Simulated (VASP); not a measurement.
Data:

```yaml
crystal:
  lattice:
    - [0.00000, 2.48035, 2.48035]
    - [2.48035, 0.00000, 2.48035]
    - [2.48035, 2.48035, 0.00000]
  atoms:
    - { symbol: Li, position: [0.00000, 0.00000, 0.00000] }
    - { symbol: Cl, position: [0.50000, 0.50000, 0.50000] }
```

Computed with PBE GGA, VASP's PBE PAW potentials (set 64) (plane waves; VASP). Settings: 400 eV cut-off, 11×11×11 Γ-centred mesh, Fermi-Dirac smearing of 0.020 eV, potentials Li_sv Cl.

**Question.** Give the electronic dielectric tensor ε∞ (DFPT, local fields included).

**Answer.** 
```
3.10  0.00  0.00
0.00  3.10  0.00
0.00  0.00  3.10
```

**Question.** Give the Born effective charges.

**Answer.** 
```json
[
 {"atom": "Li1", "Z*xx": "1.16", "Z*yy": "1.16", "Z*zz": "1.16", "mean": "1.16"},
 {"atom": "Cl2", "Z*xx": "-1.16", "Z*yy": "-1.16", "Z*zz": "-1.16", "mean": "-1.16"}
]
```

**Question.** And the static tensor with the ions free?

**Answer.** 
```
9.14  0.00  0.00
0.00  9.14  0.00
0.00  0.00  9.14
```

**Question.** Which frequencies do the optical Γ-point modes have (no LO-TO splitting)?

**Answer.** 246 (×3) cm⁻¹.

The structure comes from a computed database's LiCl entry; how it stands against other phases isn't given here. The cell was not relaxed at this level: it is compressed (the computed pressure of about 3.2 GPa is too low, since Pulay stress at this cut-off hides part of it), so the optical modes lie higher and the static dielectric constant lower than in the relaxed crystal. The run is one of a series of settings (EDIFF = 1E-8, IBRION = 8, LEPSILON = .TRUE., NSW = 1 against the base run), some of them coarse on purpose.
